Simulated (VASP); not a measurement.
Output of a VASP run:

### OSZICAR
```
...
DAV:   1    -0.533402316739E+02   -0.30601E+01   -0.70248E+01  2976   0.898E+01    0.179E+01
DAV:   2    -0.533094576047E+02    0.30774E-01   -0.26014E+01  3232   0.630E+01    0.185E+01
DAV:   3    -0.502890914419E+02    0.30204E+01   -0.51647E+00  3256   0.243E+01    0.473E+00
DAV:   4    -0.502873236340E+02    0.17678E-02   -0.19814E+00  3029   0.826E+00    0.383E+00
DAV:   5    -0.501747071662E+02    0.11262E+00   -0.44510E-01  3578   0.744E+00    0.101E+00
DAV:   6    -0.501762560771E+02   -0.15489E-02   -0.71804E-02  3032   0.151E+00    0.718E-01
DAV:   7    -0.501706572597E+02    0.55988E-02   -0.22960E-02  3955   0.138E+00    0.190E-01
DAV:   8    -0.501707003879E+02   -0.43128E-04   -0.19089E-03  3144   0.365E-01    0.978E-02
DAV:   9    -0.501706757953E+02    0.24593E-04   -0.26919E-04  4213   0.105E-01    0.505E-02
DAV:  10    -0.501706792186E+02   -0.34233E-05   -0.24670E-05  3330   0.389E-02    0.154E-02
DAV:  11    -0.501706786789E+02    0.53970E-06   -0.22188E-06  2600   0.111E-02
   2 F= -.50170679E+02 E0= -.50112965E+02  d E =0.109489E+00  mag=     3.9986
       N       E                     dE             d eps       ncg     rms          rms(c)
DAV:   1    -0.515052846349E+02   -0.13346E+01   -0.27411E+01  2976   0.540E+01    0.108E+01
DAV:   2    -0.506978551212E+02    0.80743E+00   -0.43280E+00  2984   0.242E+01    0.717E+00
DAV:   3    -0.504253003055E+02    0.27255E+00   -0.17521E+00  3504   0.141E+01    0.361E+00
DAV:   4    -0.503370998351E+02    0.88200E-01   -0.49579E-01  2992   0.706E+00    0.734E-01
DAV:   5    -0.503339880637E+02    0.31118E-02   -0.19905E-02  3074   0.127E+00    0.389E-01
DAV:   6    -0.503328640549E+02    0.11240E-02   -0.36597E-03  3734   0.445E-01    0.160E-01
DAV:   7    -0.503328065487E+02    0.57506E-04   -0.76926E-04  3194   0.175E-01    0.611E-02
DAV:   8    -0.503328119325E+02   -0.53838E-05   -0.11746E-04  4118   0.636E-02    0.454E-02
DAV:   9    -0.503328077964E+02    0.41361E-05   -0.12422E-05  3322   0.232E-02    0.199E-02
DAV:  10    -0.503328073997E+02    0.39670E-06   -0.37629E-06  2809   0.127E-02
   3 F= -.50332807E+02 E0= -.50276615E+02  d E =-.526393E-01  mag=     3.9965
       N       E                     dE             d eps       ncg     rms          rms(c)
DAV:   1    -0.503329730332E+02   -0.16524E-03   -0.35358E-03  2976   0.626E-01    0.125E-01
DAV:   2    -0.503328865454E+02    0.86488E-04   -0.67370E-04  3056   0.315E-01    0.941E-02
DAV:   3    -0.503328294881E+02    0.57057E-04   -0.23223E-04  3445   0.167E-01    0.384E-02
DAV:   4    -0.503328217815E+02    0.77066E-05   -0.61679E-05  3025   0.687E-02    0.859E-03
DAV:   5    -0.503328213645E+02    0.41705E-06   -0.36070E-06  2641   0.138E-02
   4 F= -.50332821E+02 E0= -.50276638E+02  d E =-.526533E-01  mag=     3.9964
       N       E                     dE             d eps       ncg     rms          rms(c)
DAV:   1    -0.503339476880E+02   -0.11259E-02   -0.12818E-01  2976   0.251E+00    0.275E-01
DAV:   2    -0.503335120709E+02    0.43562E-03   -0.48893E-03  3501   0.676E-01    0.225E-01
DAV:   3    -0.503332818701E+02    0.23020E-03   -0.89011E-04  3564   0.340E-01    0.120E-01
DAV:   4    -0.503331560041E+02    0.12587E-03   -0.54623E-04  4005   0.189E-01    0.116E-01
DAV:   5    -0.503331567748E+02   -0.77063E-06   -0.49396E-05  3458   0.528E-02    0.604E-02
DAV:   6    -0.503331544407E+02    0.23340E-05   -0.40196E-06  3541   0.128E-02    0.483E-02
DAV:   7    -0.503331535657E+02    0.87502E-06   -0.27274E-06  2290   0.128E-02
   5 F= -.50333154E+02 E0= -.50276620E+02  d E =-.332201E-03  mag=     3.9964
```

OUTCAR:
```
------------------------ aborting loop because EDIFF is reached ----------------------------------------
  FORCE on cell =-STRESS in cart. coord.  units (eV):
  Direction    XX          YY          ZZ          XY          YZ          ZX
  --------------------------------------------------------------------------------------
  Total       -0.0032292     -0.0032292     -0.0095832      0.0000000      0.0000000      0.0000000
  in kB       -0.0927154     -0.0927154     -0.2751503      0.0000000      0.0000000      0.0000000
  external PRESSURE =      -0.1535270 kB  Pullay stress =       0.0000000 kB
  volume of cell :       55.80
      direct lattice vectors                 reciprocal lattice vectors
     4.388443858 -0.000000000  0.000000000     0.227871207  0.000000000  0.000000000
    -0.000000000  4.388443858  0.000000000     0.000000000  0.227871207  0.000000000
     0.000000000  0.000000000  2.897533090     0.000000000  0.000000000  0.345121166
 POSITION                                       TOTAL-FORCE (eV/Angst)
 -----------------------------------------------------------------------------------
      4.38844      4.38844      1.44877        -0.000000      0.000000      0.000000
      2.19422      2.19422      0.00000        -0.000000      0.000000      0.000000
      0.86559      0.86559      2.89753         0.001363      0.001363     -0.000000
      3.52285      3.52285      0.00000        -0.001363     -0.001363      0.000000
      1.32863      3.05981      1.44877        -0.001363      0.001363     -0.000000
      3.05981      1.32863      1.44877         0.001363     -0.001363      0.000000
 -----------------------------------------------------------------------------------
    total drift:                               -0.000000      0.000000      0.000000
  FREE ENERGIE OF THE ION-ELECTRON SYSTEM (eV)
  ---------------------------------------------------
  free  energy   TOTEN  =       -50.3331535657 eV

  energy  without entropy=      -50.2200869051  energy(sigma->0) =      -50.27662024

 total charge

# of ion       s       p       d       tot
------------------------------------------
    1        0.376   6.486   4.057  10.919
    2        0.376   6.486   4.057  10.919
    3        1.602   3.494   0.000   5.096
    4        1.602   3.494   0.000   5.096
    5        1.602   3.494   0.000   5.096
    6        1.602   3.494   0.000   5.096
--------------------------------------------------
tot          7.159  26.947   8.115  42.221

 magnetization (x)

# of ion       s       p       d       tot
------------------------------------------
    1        0.024   0.032   2.017   2.073
    2        0.024   0.032   2.017   2.073
    3       -0.002  -0.061   0.000  -0.064
    4       -0.002  -0.061   0.000  -0.064
    5       -0.002  -0.061   0.000  -0.064
    6       -0.002  -0.061   0.000  -0.064
--------------------------------------------------
tot          0.038  -0.181   4.034   3.891

 reached required accuracy - stopping structural energy minimisation
```
(Selected blocks of OUTCAR.)

File POSCAR:
```
CrO2
1
    4.3430520000     0.0000000000     0.0000000000
    0.0000000000     4.3430520000     0.0000000000
    0.0000000000     0.0000000000     2.8701820000
Cr O
2 4
Direct
  0.0000000000   0.0000000000   0.5000000000
  0.5000000000   0.5000000000   0.0000000000
  0.1972600000   0.1972600000   0.0000000000
  0.8027400000   0.8027400000   0.0000000000
  0.3027400000   0.6972600000   0.5000000000
  0.6972600000   0.3027400000   0.5000000000
```

**Question.** Reconstruct the remaining input files.

**Answer.** Several could match; the one computed here: the input of the run itself, PBE GGA, plane waves, VASP's PBE PAW potentials (set 64).

### KPOINTS
```
kpoints
0
Gamma
 5 5 7
0 0 0
```

INCAR:
```
! general
SYSTEM  = CrO2
PREC    = Accurate
ENCUT   = 400
LREAL   = .FALSE.
LASPH   = .TRUE.

! electronic loop
EDIFF   = 1E-6
NELM    = 100   ! most electronic steps
ALGO    = Normal   ! blocked Davidson
LMAXMIX = 4   ! l cut-off of mixed one-centre charges

! smearing
ISMEAR  = -1   ! Fermi-Dirac
SIGMA   = 0.136   ! width (eV)

! functional
GGA     = PE

! spin
ISPIN   = 2   ! spin-polarised

! ions
IBRION  = 2   ! conjugate gradients
NSW     = 50   ! most ionic steps
ISIF    = 3   ! ions, shape and volume
EDIFFG  = -0.01

! output
LWAVE   = .FALSE.
LCHARG  = .FALSE.
LORBIT  = 11
```

POTCAR, in this order: Cr_pv O (PBE.64 set). Program: vasp_std. The INCAR's line for the spin-polarised start is left out here.

At this cut-off the stress carries a Pulay error, which pulls relaxed volumes low. Energy and stress use the plane-wave basis of the starting cell. The run has a spin-polarised start. Other spin orders were not tried in this run.

The structure comes from a computed database's CrO2 entry; how it stands against other phases isn't given here. This run relaxes it. Symmetry was kept, so distortions that lower it aren't found. The k-mesh is coarse (spacing up to 0.31 per Å, 2π included), so the numbers may not be converged in it. The run is one of a series of settings (EDIFFG = -0.01, IBRION = 2, ISIF = 3, NSW = 50 against the base run), some of them coarse on purpose.
